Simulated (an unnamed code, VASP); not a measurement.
# WS2: VASP beside the unnamed code, part 3 of 3

Wanted: the spread between two codes on one cell, functional and k mesh. The cell is taken from a series of runs on this material, whose earlier steps may have relaxed, scaled, displaced or heated it; both programs get it as it stands.

VASP 6.6.1 and the unnamed code.

So far: The structure; the unnamed code: zone-centre phonons, PBEsol, pair 1; VASP: zone-centre phonons, PBEsol, pair 1; Differences.

## 5. The unnamed code: zone-centre phonons, PBEsol, pair 2

Level of this step: the unnamed code beside VASP: Kohn-Sham DFT, plane waves, PBEsol (unnamed code).

Second derivatives magnify differences that forces hide, and they need a tight electronic threshold.

The cell is taken from a series of runs on this material, whose earlier steps may have relaxed, scaled, displaced or heated it; both programs get it as it stands.

Input file input.yaml:

```yaml
crystal:
  lattice:
    - [3.1143882381, 0.0, 0.0]
    - [-1.5571941191, 2.7243831631, 0.0]
    - [0.0, 0.0, 30.0]
  atoms:
    - { symbol: W, position: [0.33374015, 0.6674802999, 0.3333333333] }
    - { symbol: S, position: [0.6664632583, 0.3329265167, 0.3857549073] }
    - { symbol: S, position: [0.6664632583, 0.3329265167, 0.2809117594] }
  periodic: [true, true, false]
kpoints:
  mp_grid: { grid: [12, 12, 1] }
hamiltonian:
  xc: pbesol
  pseudopotentials: { kind: paw, paw: { folder: soft_1 }, xc_functional: pbe }
scf:
  occupations: { method: fixed }
output:
  eigenvalues: true
phonons:
  method: dfpt
```

Command:

```
dft run input.yaml --threads 4 --pin off --max-ram 16384MiB --backend cpu --events-out ev --progress --plain --runs-dir out
```

Numbers of over 12 decimals in the logs are rounded to 6 here.

The program printed:

```text
[...]
Crystal: 3 atoms, lattice volume = 254.544 Å³
Basis set: ecut = 420 eV, 4929 PW (Γ), exchange–correlation on 48×48×432 points (8 copies of the dense FFT grid, shifted against one another)
Bands: 17, of which v1, the nominal top of the filled ones, is band 13 counted from 1 (12 counted from 0)
Symmetry: 4 space group operations
k-points: 43 of 144 (irreducible under 2 space group operations, time reversal used)
[...]
k-point 2: bands = [... 9 lower, -8.0232, -7.8295, -7.1400, -6.2015, -3.3769, -2.8229, -2.7993, -1.9315]
  k-point 42: bands = [... 9 lower, -9.3906, -9.0860, -7.6548, -6.3583, -3.2189, -2.3118, -2.0837, -0.4221]
[...]
ASR residual: 4.580e-5 → 0.000e0 eV/Å²; symmetrization residual: 5.673e-6 eV/Å²
  ASR residual per site (eV/Å²): 4.58e-5 1.26e-5 1.26e-5
  Γ frequencies (cm⁻¹): 0.00 0.00 0.00 295.58 297.24 356.13 358.55 417.06 440.21
[...]
[key lines of the parts left out:]
SCF converged after 13 iterations
Free energy (F): -12030.065739 eV
Fermi energy:    -5.715671 eV
```

The job ended after 37 s (4 threads of Arm Neoverse V2, shared host; peak memory 1 GiB).

## 6. VASP: zone-centre phonons, PBEsol, pair 2

The same cell, functional and mesh now go to VASP, with its own data sets.

Input file INCAR:

```
SYSTEM = WS2
PREC = Accurate
ENCUT = 600
EDIFF = 1E-08
NELM = 120
ISMEAR = 0
SIGMA = 0.01
LREAL = .FALSE.
ALGO = Normal
GGA = PS
NBANDS = 15
LASPH = .TRUE.
LORBIT = 11
LWAVE = .FALSE.
LCHARG = .FALSE.
ISIF = 2
IBRION = 8
GGA_COMPAT = .FALSE.
EFERMI = MIDGAP
NELMDL = -8
KPAR = 2
```

Input file POSCAR:

```
WS2
1.0
    3.1143882381      0.0000000000      0.0000000000
   -1.5571941191      2.7243831631      0.0000000000
    0.0000000000      0.0000000000     30.0000000000
W S
1 2
Direct
    0.3337401500      0.6674802999      0.3333333333
    0.6664632584      0.3329265167      0.3857549072
    0.6664632584      0.3329265167      0.2809117593
```

Input file KPOINTS:

```
Automatic mesh
0
Gamma
12 12 1
0 0 0
```

PAW data sets: W and S (PBE family, release 64).

Command:

```
mpirun -np 2 vasp_std
```

The program printed:

```text
[banner, memory and clock lines left out]
running    2 mpi-ranks, on    1 nodes
[...]
[... a notice as in an earlier step ...]

 LDA part: xc-table for (Slater+PW92), standard interpolation
 POSCAR, INCAR and KPOINTS ok, starting setup
[...]
entering main loop
       N       E                     dE             d eps       ncg     rms          rms(c)
DAV:   1     0.146310087563E+03    0.14631E+03   -0.61828E+03  1298   0.949E+02
DAV:   2    -0.762077342651E+01   -0.15393E+03   -0.14234E+03  2223   0.167E+02
DAV:   3    -0.262441376473E+02   -0.18623E+02   -0.18489E+02  1815   0.738E+01
DAV:   4    -0.266277954414E+02   -0.38366E+00   -0.38210E+00  1698   0.133E+01
[...]
DAV:  28    -0.253066173441E+02   -0.43940E-07    0.57281E-10  1443   0.571E-05    0.317E-05
DAV:  29    -0.253066173760E+02   -0.31891E-07    0.59475E-10  1114   0.405E-05    0.216E-05
DAV:  30    -0.253066173810E+02   -0.49740E-08    0.76323E-10  1380   0.194E-05
   1 F= -.25306617E+02 E0= -.25306617E+02  d E =0.000000E+00
[...]
RMM:  11    -0.920491518534E-01    0.67533E-07    0.75043E-08  2508   0.167E-04    0.538E-06
RMM:  12    -0.920491556174E-01   -0.37640E-08    0.12063E-07  2637   0.153E-04    0.301E-06
RMM:  13    -0.920491509704E-01    0.46469E-08    0.54546E-08  2422   0.152E-04    0.124E-06
 first order change of Fermi-energy   0.36749E+00
 force on displaced ion       2 direction 2 :   0.000 -10.842   0.166
 Linear response progress:
  Degree of freedom:   6/  6
       N       E                     dE             d eps       ncg     rms          rms(c)
RMM:   1    -0.163125332154E+00   -0.16313E+00    0.17351E-02  3049   0.217E+00
RMM:   2    -0.159478595832E+00    0.36467E-02   -0.33137E-03  2117   0.436E-01    0.370E-01
RMM:   3    -0.159380965529E+00    0.97630E-04   -0.43283E-04  2199   0.129E-01    0.269E-01
RMM:   4    -0.159545169827E+00   -0.16420E-03   -0.29779E-04  2181   0.825E-02    0.481E-02
[...]
RMM:  14    -0.159531280217E+00    0.79437E-08   -0.26485E-07  2593   0.238E-04    0.379E-05
RMM:  15    -0.159531491735E+00   -0.21152E-06   -0.24142E-07  2635   0.224E-04    0.164E-05
RMM:  16    -0.159531498397E+00   -0.66619E-08   -0.94884E-08  2658   0.175E-04    0.706E-06
 first order change of Fermi-energy  -0.27918E+00
 force on displaced ion       2 direction 3 :  -0.000   0.166 -19.036
 Linear response finished
```

Parts of OUTCAR (step 6):

```text
  Total        0.7163643      0.0287186     -0.0670141     -0.0000000      0.0000000      0.0000000
  in kB        4.5090215      0.1807640     -0.4218075     -0.0000000      0.0000000      0.0000000
  external PRESSURE =       1.4226594 kB  Pullay stress =       0.0000000 kB

 POSITION                                       TOTAL-FORCE (eV/Angst)
 -----------------------------------------------------------------------------------
      0.00000      1.81847     10.00000        -0.000000      0.000983      0.000000
      1.55719      0.90702     11.57265         0.000000     -0.000492     -0.018685
      1.55719      0.90702      8.42735         0.000000     -0.000492      0.018685
 -----------------------------------------------------------------------------------
    total drift:                               -0.000000      0.000015      0.000003

[... 1 part as in an earlier step ...]

[... 1 further part left out ...]
```

## 7. Comparison

What differs besides the data sets and the points named for the pairs above, as far as they apply: the data sets hold 26 valence electrons in the unnamed code (on its PAW soft_1 files) and 18 in VASP. Total energies have different zeros and are not compared.

Compared:

```
             quantity  unnamed  VASP  difference
optical mode 1 (cm⁻¹)   295.6  297.7     -0.70 %
optical mode 2 (cm⁻¹)   297.2  299.4     -0.73 %
optical mode 3 (cm⁻¹)   356.1  358.4     -0.63 %
optical mode 4 (cm⁻¹)   358.6  360.9     -0.64 %
optical mode 5 (cm⁻¹)   417.1  421.6     -1.07 %
optical mode 6 (cm⁻¹)   440.2  442.5     -0.53 %
```

Modes are paired by rising frequency, not by their patterns, so a pair may set unlike modes beside each other; they are those without the splitting of longitudinal modes. Where the cell holds vacuum, a pressure given here is an average over it and none of the material.

## 8. The unnamed code: zone-centre phonons, PBEsol, pair 3

Second derivatives magnify differences that forces hide, and they need a tight electronic threshold.

The cell is taken from a series of runs on this material, whose earlier steps may have relaxed, scaled, displaced or heated it; both programs get it as it stands.

input.yaml, the sections that differ from step 5:

```yaml
crystal:
  lattice:
    - [3.1458467052, 0.0, 0.0]
    - [-1.5729233526, 2.6971393314, 0.0]
    - [0.0, 0.0, 30.0]
  atoms:
    - { symbol: W, position: [0.332911089, 0.665822178, 0.3333333333] }
    - { symbol: S, position: [0.6668777888, 0.3337555777, 0.3857548679] }
    - { symbol: S, position: [0.6668777888, 0.3337555777, 0.2809117988] }
  periodic: [true, true, false]
# kpoints, hamiltonian, scf, output, phonons: as in step 5
```

Command:

```
dft run input.yaml --threads 4 --pin off --max-ram 16384MiB --backend cpu --events-out ev --progress --plain --runs-dir out
```

The program printed:

```text
[...]
Crystal: 3 atoms, lattice volume = 254.544 Å³
Basis set: ecut = 420 eV, 4941 PW (Γ), exchange–correlation on 48×48×432 points (8 copies of the dense FFT grid, shifted against one another)
Bands: 17, of which v1, the nominal top of the filled ones, is band 13 counted from 1 (12 counted from 0)
Symmetry: 4 space group operations
k-points: 43 of 144 (irreducible under 2 space group operations, time reversal used)
[...]
k-point 2: bands = [... 9 lower, -8.1395, -7.9401, -7.1007, -6.1682, -3.3060, -2.9391, -2.8027, -1.9697]
  k-point 42: bands = [... 9 lower, -9.3589, -9.1391, -7.6811, -6.2930, -3.2230, -2.2820, -2.2595, -0.3899]
[...]
ASR residual: 8.315e-5 → 0.000e0 eV/Å²; symmetrization residual: 5.719e-6 eV/Å²
  ASR residual per site (eV/Å²): 8.31e-5 4.08e-5 4.08e-5
  Γ frequencies (cm⁻¹): 0.00 0.00 0.00 295.65 297.18 356.16 358.52 417.06 440.21
[...]
[key lines of the parts left out:]
SCF converged after 13 iterations
Free energy (F): -12030.065756 eV
Fermi energy:    -5.715680 eV
```

It took 37 s on 4 threads of Arm Neoverse V2, shared host; peak memory 1 GiB.

## 9. VASP: zone-centre phonons, PBEsol, pair 3

The same cell, functional and mesh now go to VASP, with its own data sets.

INCAR is that of step 6.

Input file POSCAR:

```
WS2
1.0
    3.1458467052      0.0000000000      0.0000000000
   -1.5729233526      2.6971393314      0.0000000000
    0.0000000000      0.0000000000     30.0000000000
W S
1 2
Direct
    0.3329110890      0.6658221780      0.3333333333
    0.6668777888      0.3337555777      0.3857548678
    0.6668777888      0.3337555777      0.2809117987
```

KPOINTS is that of step 6.

Command:

```
mpirun -np 2 vasp_std
```

The program printed:

```text
[... set-up lines as in an earlier step ...]
 entering main loop
       N       E                     dE             d eps       ncg     rms          rms(c)
DAV:   1     0.146626779524E+03    0.14663E+03   -0.61958E+03  1290   0.952E+02
DAV:   2    -0.769270558173E+01   -0.15432E+03   -0.14234E+03  2265   0.169E+02
DAV:   3    -0.262508420137E+02   -0.18558E+02   -0.18415E+02  1829   0.746E+01
DAV:   4    -0.266273604742E+02   -0.37652E+00   -0.37495E+00  1682   0.132E+01
[...]
DAV:  28    -0.253066386354E+02   -0.40640E-07    0.59378E-10  1443   0.578E-05    0.314E-05
DAV:  29    -0.253066386689E+02   -0.33514E-07    0.58791E-10  1100   0.434E-05    0.234E-05
DAV:  30    -0.253066386731E+02   -0.41705E-08    0.76066E-10  1359   0.208E-05
   1 F= -.25306639E+02 E0= -.25306639E+02  d E =0.000000E+00
 Linear response reoptimize wavefunctions to high precision
DAV:   1    -0.253066386749E+02   -0.18904E-08    0.78475E-10  1121   0.104E-05
DAV:   2    -0.253066386750E+02   -0.54570E-10    0.79229E-10  1380   0.390E-06
 Linear response DOF=           6
 Linear response progress:
[...]
RMM:  10    -0.916437156652E-01    0.32488E-06   -0.18467E-07  2429   0.131E-04    0.570E-05
RMM:  11    -0.916436267761E-01    0.88889E-07   -0.13869E-07  2443   0.116E-04    0.598E-06
RMM:  12    -0.916436270069E-01   -0.23083E-09   -0.91495E-08  2614   0.997E-05    0.246E-06
 first order change of Fermi-energy  -0.17687E+00
 force on displaced ion       2 direction 2 :   0.000 -10.976  -0.169
 Linear response progress:
  Degree of freedom:   6/  6
       N       E                     dE             d eps       ncg     rms          rms(c)
RMM:   1    -0.163115668100E+00   -0.16312E+00    0.17442E-02  3048   0.217E+00
RMM:   2    -0.159479922072E+00    0.36357E-02   -0.33175E-03  2115   0.435E-01    0.370E-01
RMM:   3    -0.159381357534E+00    0.98565E-04   -0.43037E-04  2199   0.130E-01    0.269E-01
RMM:   4    -0.159546211022E+00   -0.16485E-03   -0.30052E-04  2186   0.826E-02    0.480E-02
[...]
RMM:  18    -0.159532193440E+00   -0.11656E-07   -0.16823E-07  2625   0.111E-04    0.191E-06
RMM:  19    -0.159532204829E+00   -0.11389E-07   -0.13495E-07  2421   0.986E-05    0.133E-06
RMM:  20    -0.159532209157E+00   -0.43283E-08   -0.90624E-08  2396   0.975E-05    0.710E-07
 first order change of Fermi-energy  -0.28347E+00
 force on displaced ion       2 direction 3 :  -0.000  -0.171 -19.036
 Linear response finished
```

OUTCAR, selected parts (step 9):

```text
  Total        0.0350054      0.7099380     -0.0669846      0.0000000      0.0000000      0.0000000
  in kB        0.2203350      4.4685725     -0.4216218      0.0000000      0.0000000      0.0000000
  external PRESSURE =       1.4224286 kB  Pullay stress =       0.0000000 kB

 POSITION                                       TOTAL-FORCE (eV/Angst)
 -----------------------------------------------------------------------------------
      0.00000      1.79582     10.00000        -0.000000     -0.000923      0.000000
      1.57292      0.90019     11.57265         0.000000      0.000462     -0.018686
      1.57292      0.90019      8.42735         0.000000      0.000462      0.018686
 -----------------------------------------------------------------------------------
    total drift:                                0.000000     -0.000124      0.000003

[... 1 part as in an earlier step ...]

[... 1 further part left out ...]
```

## 10. Comparison

What differs besides the data sets and the points named for the pairs above, as far as they apply: the data sets hold 26 valence electrons in the unnamed code (on its PAW soft_1 files) and 18 in VASP. Total energies have different zeros and are not compared.

The two programs side by side:

```
             quantity  unnamed  VASP  difference
optical mode 1 (cm⁻¹)   295.6  297.7     -0.70 %
optical mode 2 (cm⁻¹)   297.2  299.3     -0.71 %
optical mode 3 (cm⁻¹)   356.2  358.4     -0.63 %
optical mode 4 (cm⁻¹)   358.5  360.8     -0.63 %
optical mode 5 (cm⁻¹)   417.1  421.6     -1.08 %
optical mode 6 (cm⁻¹)   440.2  442.5     -0.52 %
```

Modes are paired by rising frequency, not by their patterns, so a pair may set unlike modes beside each other; they are those without the splitting of longitudinal modes. Where the cell holds vacuum, a pressure given here is an average over it and none of the material.

## 11. Results

| Property | Result |
| --- | --- |
| r.m.s. difference of the optical zone-centre modes, each program's sorted by frequency (zone-centre phonons, PBEsol, pair 1) | 2.8 cm⁻¹ |
| difference in optical mode 5 (zone-centre phonons, PBEsol, pair 1) | -1.1 % |
| r.m.s. difference of the optical zone-centre modes, each program's sorted by frequency (zone-centre phonons, PBEsol, pair 2) | 2.7 cm⁻¹ |
| difference in optical mode 5 (zone-centre phonons, PBEsol, pair 2) | -1.1 % |
| r.m.s. difference of the optical zone-centre modes, each program's sorted by frequency (zone-centre phonons, PBEsol, pair 3) | 2.7 cm⁻¹ |
| difference in optical mode 5 (zone-centre phonons, PBEsol, pair 3) | -1.1 % |

The r.m.s. difference of the optical zone-centre modes, each program's sorted by frequency is 2.8 cm⁻¹ (zone-centre phonons, PBEsol, pair 1). The data sets hold unlike numbers of valence electrons (26 in the unnamed code and 18 in VASP), so part of the differences may come from the potentials. Among the rows given in per cent, the largest difference of the zone-centre phonons, PBEsol, pair 1 pair is in optical mode 5, -1.1 %. Among the rows given in per cent, the largest difference of the zone-centre phonons, PBEsol, pair 2 pair is in optical mode 5, -1.1 %. Among the rows given in per cent, the largest difference of the zone-centre phonons, PBEsol, pair 3 pair is in optical mode 5, -1.1 %. Such differences can come from data sets, numerical settings and the points named under the comparisons, not from the functional's error against experiment.

[Lines on the potential files, build, host, timing and source positions are cut from VASP's logs without a mark.]

[Logs are printed without paths, hosts, clocks, repeated set-up lines and the standing remarks that a program may print on its own settings, such as how far it seeks lower states.]

[Hosts, paths, dates, database ids (printed as entryN), source tags and the programs' standing remarks are cut or masked in the printed files.]

[VASP runs that did not converge can be left out without a line of their own.]
